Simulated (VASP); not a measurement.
# Ag(110): what the settings do to the work function, part 2 of 5

Wanted: the error that each setting leaves in the work function or ionisation potential of Ag(110).

VASP 6.6.1, plane waves and PAW; the level of theory is named at each step.

So far, highest filled level below the vacuum (eV): step 2 (the base run) 4.22.

### Step 3. Another mesh, mesh points along a 3, k-mesh 3×3×1

Level of this step: PBEsol; plane waves and PAW (Ag) (VASP).

The mesh decides how well the Fermi level or the band edge is found.

The input, INCAR:

```
SYSTEM = Ag
PREC = Normal
ENCUT = 350
EDIFF = 1E-06
NELM = 120
ISMEAR = 1
SIGMA = 0.1
LREAL = .FALSE.
ALGO = Normal
GGA = PS
NBANDS = 47
LORBIT = 11
LWAVE = .FALSE.
LCHARG = .FALSE.
NCORE = 4
IDIPOL = 3
LDIPOL = .TRUE.
DIPOL = 0.5 0.5 0.5
LVHAR = .TRUE.
LVACPOTAV = .TRUE.
```

The input, POSCAR:

```
Ag
1.0
    4.0900000000      0.0000000000      0.0000000000
    0.0000000000      2.8920667351      0.0000000000
    0.0000000000      0.0000000000     26.6762002052
Ag
7
Direct
    0.0000000000      0.0000000000      0.3373793843
    0.5000000000      0.5000000000      0.3915862562
    0.0000000000      0.0000000000      0.4457931281
    0.5000000000      0.5000000000      0.5000000000
    0.0000000000      0.0000000000      0.5542068719
    0.5000000000      0.5000000000      0.6084137438
    0.0000000000      0.0000000000      0.6626206157
```

The input, KPOINTS:

```
Automatic mesh
0
Gamma
3 3 1
0 0 0
```

The projector-augmented-wave data sets are Ag (PBE family, release 64).

The run is started by

```sh
$ mpirun -np 4 vasp_std
```

Output:

```text
[banner, memory and clock lines left out]
running    4 mpi-ranks, on    1 nodes
 distrk:  each k-point on    4 cores,    1 groups
 distr:  one band on    4 cores,    1 groups

 POSCAR found type information on POSCAR Ag
 POSCAR found :  1 types and       7 ions
 [... a notice as in an earlier step ...]

 LDA part: xc-table for (Slater+PW92), standard interpolation
 POSCAR, INCAR and KPOINTS ok, starting setup
 FFT: planning ... GRIDC
 FFT: planning ... GRID_SOFT
 FFT: planning ... GRID
 WAVECAR not read
 entering main loop
       N       E                     dE             d eps       ncg     rms          rms(c)
DAV:   1     0.413408124391E+03    0.41341E+03   -0.29079E+04   376   0.104E+03
DAV:   2    -0.870066872094E+01   -0.42211E+03   -0.40266E+03   428   0.261E+02
DAV:   3    -0.237802335680E+02   -0.15080E+02   -0.14859E+02   425   0.500E+01
DAV:   4    -0.239920159835E+02   -0.21178E+00   -0.21168E+00   458   0.613E+00
DAV:   5    -0.239958443309E+02   -0.38283E-02   -0.38282E-02   457   0.791E-01    0.126E+01
DAV:   6    -0.219345008557E+02    0.20613E+01   -0.76120E+00   404   0.173E+01    0.766E+00
DAV:   7    -0.218527338540E+02    0.81767E-01   -0.21195E-01   405   0.304E+00    0.410E+00
DAV:   8    -0.218281157260E+02    0.24618E-01   -0.40438E-02   411   0.245E+00    0.544E-01
DAV:   9    -0.218269153471E+02    0.12004E-02   -0.54586E-03   413   0.980E-01    0.175E-01
DAV:  10    -0.218268349318E+02    0.80415E-04   -0.18741E-03   397   0.398E-01    0.529E-02
DAV:  11    -0.218267783182E+02    0.56614E-04   -0.29177E-04   421   0.208E-01    0.344E-02
DAV:  12    -0.218267227534E+02    0.55565E-04   -0.19181E-04   412   0.615E-02    0.190E-02
DAV:  13    -0.218268034886E+02   -0.80735E-04   -0.41711E-05   383   0.738E-02    0.163E-02
DAV:  14    -0.218269553348E+02   -0.15185E-03   -0.70900E-05   391   0.576E-02    0.572E-03
DAV:  15    -0.218270738534E+02   -0.11852E-03   -0.10153E-05   383   0.127E-02    0.344E-03
DAV:  16    -0.218271417767E+02   -0.67923E-04   -0.32012E-06   270   0.798E-03    0.227E-03
DAV:  17    -0.218271937711E+02   -0.51994E-04   -0.40799E-06   287   0.783E-03    0.125E-03
DAV:  18    -0.218272066794E+02   -0.12908E-04   -0.85907E-07   269   0.494E-03    0.568E-04
DAV:  19    -0.218272113223E+02   -0.46430E-05   -0.29178E-07   269   0.294E-03    0.379E-04
DAV:  20    -0.218272156472E+02   -0.43248E-05   -0.11831E-07   247   0.146E-03    0.306E-04
DAV:  21    -0.218272193508E+02   -0.37036E-05   -0.10232E-07   276   0.830E-04    0.253E-04
DAV:  22    -0.218272208214E+02   -0.14706E-05   -0.33266E-08   260   0.114E-03    0.821E-05
DAV:  23    -0.218272212750E+02   -0.45362E-06   -0.87756E-09   239   0.351E-04
 [... a notice as in an earlier step ...]

   1 F= -.21827221E+02 E0= -.21823940E+02  d E =-.984250E-02
```

The job ended after 17 s (4 MPI ranks of AMD EPYC 7571, shared host; peak memory 0.4 GiB).

Parts of OUTCAR (step 3):

```text
The static configuration has the point symmetry D_2h.

 Found      4 irreducible k-points:

   k-points           NKPTS =      4   k-points in BZ     NKDIM =      4   number of bands    NBANDS=     47

   NELECT =      77.0000    total number of electrons

 E-fermi :   0.5192

 k-point     1 :       0.0000    0.0000    0.0000
  band No.  band energies     occupation
    ...
     35      -2.4290      2.00000
     36      -2.2661      2.00000
     37      -2.2204      2.00000
     38      -2.2013      2.00000
     39      -0.8391      2.00000
     40       0.9649     -0.00000
     41       2.7065      0.00000
     42       2.8955      0.00000
     43       4.3625      0.00000
     44       4.4116      0.00000
    ...

 k-point     2 :       0.3333    0.0000    0.0000
  band No.  band energies     occupation
    ...
     37      -2.3138      2.00000
     38      -2.1454      2.00000
     39      -1.0638      2.00000
     40      -0.3577      2.00000
     41       0.3500      2.03778
     42       1.3806     -0.00000
     43       1.9357     -0.00000
     44       2.6878      0.00000
     45       4.9722      0.00000
     46       5.4068      0.00000
    ...

  Total       -4.7491356     -6.0033406     -4.3827435      0.0000000      0.0000000      0.0000000
  in kB      -24.1140169    -30.4823175    -22.2536396      0.0000000      0.0000000      0.0000000
  external PRESSURE =     -25.6166580 kB  Pullay stress =       0.0000000 kB

 POSITION                                       TOTAL-FORCE (eV/Angst)
 -----------------------------------------------------------------------------------
      0.00000      0.00000      9.00000         0.000000      0.000000      0.699091
      2.04500      1.44603     10.44603         0.000000      0.000000     -0.300163
      0.00000      0.00000     11.89207         0.000000      0.000000     -0.235768
      2.04500      1.44603     13.33810         0.000000      0.000000      0.000000
      0.00000      0.00000     14.78413         0.000000      0.000000      0.235768
      2.04500      1.44603     16.23017         0.000000      0.000000      0.300163
      0.00000      0.00000     17.67620         0.000000      0.000000     -0.699091
 -----------------------------------------------------------------------------------
    total drift:                               -0.000000      0.000000      0.000000

  FREE ENERGIE OF THE ION-ELECTRON SYSTEM (eV)
  ---------------------------------------------------
  free  energy   TOTEN  =       -21.8272212750 eV

  energy  without entropy=      -21.8173787718  energy(sigma->0) =      -21.82394044

 vacuum level on the upper side and lower side of the slab         4.690         4.690

 total charge
# of ion       s       p       d       tot
------------------------------------------
    1        0.398   0.180   9.201   9.779
    2        0.420   0.282   9.132   9.833
    3        0.417   0.292   9.146   9.854
    4        0.409   0.297   9.148   9.853
    5        0.417   0.292   9.146   9.854
    6        0.420   0.282   9.132   9.833
    7        0.398   0.180   9.201   9.779
--------------------------------------------------
tot          2.879   1.803  64.105  68.786

[... 7 parts as in an earlier step ...]

[... 4 further parts left out ...]
```

Numbers from this step:

| Quantity | Value |
| --- | --- |
| electronic cycles | 23 |
| free energy (TOTEN) | -21.83 eV |
| energy at zero smearing | -21.82 eV |
| Fermi energy | 0.5192 eV |
| vacuum levels | 4.69, 4.69 eV |
| work functions of the upper and lower face | 4.171, 4.171 eV |
| highest filled level below the vacuum | 4.171 eV |

Force by atom:

| atom | x (eV/Å) | y (eV/Å) | z (eV/Å) | size |
| --- | --- | --- | --- | --- |
| Ag1 | 0.000 | 0.000 | 0.699 | 0.699 |
| Ag2 | 0.000 | 0.000 | -0.300 | 0.300 |
| Ag3 | 0.000 | 0.000 | -0.236 | 0.236 |
| Ag4 | 0.000 | 0.000 | 0.000 | 0.000 |
| Ag5 | 0.000 | 0.000 | 0.236 | 0.236 |
| Ag6 | 0.000 | 0.000 | 0.300 | 0.300 |
| Ag7 | 0.000 | 0.000 | -0.699 | 0.699 |

Against the base run its depth below the vacuum changes by -0.05 eV and the energy by -64.2 meV an atom.

### Step 4. Another mesh, mesh points along a 3, k-mesh 3×6×1

Edit INCAR of step 3 so:

```diff
@@ -14,3 +14,4 @@
 LCHARG = .FALSE.
-NCORE = 4
+KPAR = 2
+NCORE = 2
 IDIPOL = 3
```

POSCAR is that of step 3.

The input, KPOINTS:

```
Automatic mesh
0
Gamma
3 6 1
0 0 0
```

The run is started by

```sh
$ mpirun -np 4 vasp_std
```

Output:

```text
[banner, memory and clock lines left out]
running    4 mpi-ranks, on    1 nodes
[...]
[... a notice as in an earlier step ...]

 LDA part: xc-table for (Slater+PW92), standard interpolation
 POSCAR, INCAR and KPOINTS ok, starting setup
[...]
entering main loop
       N       E                     dE             d eps       ncg     rms          rms(c)
DAV:   1     0.401396194844E+03    0.40140E+03   -0.28966E+04   768   0.103E+03
DAV:   2    -0.882256464072E+01   -0.41022E+03   -0.39021E+03   877   0.258E+02
DAV:   3    -0.230913978359E+02   -0.14269E+02   -0.14003E+02   843   0.492E+01
DAV:   4    -0.232794714418E+02   -0.18807E+00   -0.18794E+00   923   0.586E+00
[...]
DAV:  21    -0.211204256110E+02   -0.20248E-05   -0.33069E-08   477   0.467E-04    0.987E-05
DAV:  22    -0.211204269676E+02   -0.13566E-05   -0.29776E-08   484   0.371E-04    0.748E-05
DAV:  23    -0.211204274014E+02   -0.43381E-06   -0.64972E-09   455   0.201E-04
 [... a notice as in an earlier step ...]

   1 F= -.21120427E+02 E0= -.21116475E+02  d E =-.118587E-01
```

The job ended after 28 s (4 MPI ranks; peak memory 0.59 GiB).

OUTCAR, selected parts (step 4):

```text
  Total       -3.1033199     -5.8378222     -3.5835066      0.0000000      0.0000000      0.0000000
  in kB      -15.7572904    -29.6418880    -18.1954670      0.0000000      0.0000000      0.0000000
  external PRESSURE =     -21.1982151 kB  Pullay stress =       0.0000000 kB

 POSITION                                       TOTAL-FORCE (eV/Angst)
 -----------------------------------------------------------------------------------
      0.00000      0.00000      9.00000         0.000000     -0.000000      0.416720
      2.04500      1.44603     10.44603         0.000000      0.000000     -0.123615
      0.00000      0.00000     11.89207         0.000000     -0.000000     -0.017893
      2.04500      1.44603     13.33810         0.000000      0.000000      0.000000
      0.00000      0.00000     14.78413         0.000000      0.000000      0.017893
      2.04500      1.44603     16.23017         0.000000      0.000000      0.123615
      0.00000      0.00000     17.67620         0.000000      0.000000     -0.416720
 -----------------------------------------------------------------------------------
    total drift:                               -0.000000      0.000000      0.000000

  FREE ENERGIE OF THE ION-ELECTRON SYSTEM (eV)
  ---------------------------------------------------
  free  energy   TOTEN  =       -21.1204274014 eV

  energy  without entropy=      -21.1085687431  energy(sigma->0) =      -21.11647452

[... 1 part as in an earlier step ...]

[... 2 further parts left out ...]
[key lines of the parts left out:]
E-fermi :   0.4620
```

Against the base run its depth below the vacuum changes by +0.06 eV and the energy by +36.8 meV an atom.

### Step 5. Another mesh, mesh points along a 9, k-mesh 9×12×1

Edit INCAR of step 4 so:

```diff
@@ -14,4 +14,3 @@
 LCHARG = .FALSE.
-KPAR = 2
-NCORE = 2
+KPAR = 4
 IDIPOL = 3
```

POSCAR is that of step 4.

The input, KPOINTS:

```
Automatic mesh
0
Gamma
9 12 1
0 0 0
```

The run is started by

```sh
$ mpirun -np 4 vasp_std
```

Output:

```text
[banner, memory and clock lines left out]
running    4 mpi-ranks, on    1 nodes
[...]
[... a notice as in an earlier step ...]

 LDA part: xc-table for (Slater+PW92), standard interpolation
 POSCAR, INCAR and KPOINTS ok, starting setup
[...]
entering main loop
       N       E                     dE             d eps       ncg     rms          rms(c)
DAV:   1     0.401469636281E+03    0.40147E+03   -0.28999E+04  3354   0.103E+03
DAV:   2    -0.916501634425E+01   -0.41063E+03   -0.38825E+03  3788   0.258E+02
DAV:   3    -0.232635125503E+02   -0.14098E+02   -0.13854E+02  3668   0.488E+01
DAV:   4    -0.234660396539E+02   -0.20253E+00   -0.20237E+00  3972   0.598E+00
[...]
DAV:  21    -0.213427371570E+02   -0.20394E-05   -0.30852E-08  2152   0.758E-04    0.175E-04
DAV:  22    -0.213427392819E+02   -0.21249E-05   -0.48891E-08  2186   0.474E-04    0.707E-05
DAV:  23    -0.213427397481E+02   -0.46618E-06   -0.74643E-09  2110   0.209E-04
 [... a notice as in an earlier step ...]

   1 F= -.21342740E+02 E0= -.21342220E+02  d E =-.156052E-02
```

The job ended after 1.8 min (4 MPI ranks; peak memory 1.2 GiB).

From OUTCAR (step 5):

```text
  Total       -5.0074048     -4.7317653     -3.4619337      0.0000000      0.0000000      0.0000000
  in kB      -25.4253943    -24.0258186    -17.5781733      0.0000000      0.0000000      0.0000000
  external PRESSURE =     -22.3431287 kB  Pullay stress =       0.0000000 kB

 POSITION                                       TOTAL-FORCE (eV/Angst)
 -----------------------------------------------------------------------------------
      0.00000      0.00000      9.00000         0.000000      0.000000      0.480768
      2.04500      1.44603     10.44603         0.000000      0.000000     -0.238752
      0.00000      0.00000     11.89207         0.000000      0.000000     -0.022043
      2.04500      1.44603     13.33810         0.000000      0.000000     -0.000000
      0.00000      0.00000     14.78413         0.000000      0.000000      0.022043
      2.04500      1.44603     16.23017         0.000000      0.000000      0.238752
      0.00000      0.00000     17.67620         0.000000      0.000000     -0.480768
 -----------------------------------------------------------------------------------
    total drift:                                0.000000      0.000000      0.000000

  FREE ENERGIE OF THE ION-ELECTRON SYSTEM (eV)
  ---------------------------------------------------
  free  energy   TOTEN  =       -21.3427397481 eV

  energy  without entropy=      -21.3411792278  energy(sigma->0) =      -21.34221957

[... 1 part as in an earlier step ...]

[... 2 further parts left out ...]
[key lines of the parts left out:]
E-fermi :   0.4656
```

Against the base run its depth below the vacuum changes by +0.04 eV and the energy by +4.6 meV an atom.

### Step 6. The series together

Times are for 4 MPI ranks of AMD EPYC 7571, shared host. The runs compared:

| no. | mesh points along a | highest filled level below the vacuum (eV) | energy at zero smearing (eV) | time | memory (GiB) |
| --- | --- | --- | --- | --- | --- |
| 1 | 3 | 4.171 | -21.82 | 17 s | 0.4 |
| 2 | 3 | 4.287 | -21.12 | 28 s | 0.59 |
| 3 | 9 | 4.259 | -21.34 | 1.8 min | 1.2 |

(Part 2 of 5 ends here.)

[Lines on the potential files, build, host, timing and source positions are cut from VASP's logs without a mark.]

[Logs are printed without paths, hosts, clocks, repeated set-up lines and the standing remarks that a program may print on its own settings, such as how far it seeks lower states.]

[Hosts, paths, dates, database ids (printed as entryN), source tags and the programs' standing remarks are cut or masked in the printed files.]

[Runs that stopped without an error message from VASP are left out.]

[In band tables of VASP the shares of atoms and orbitals are scaled to a sum of 1 inside the atoms' spheres.]
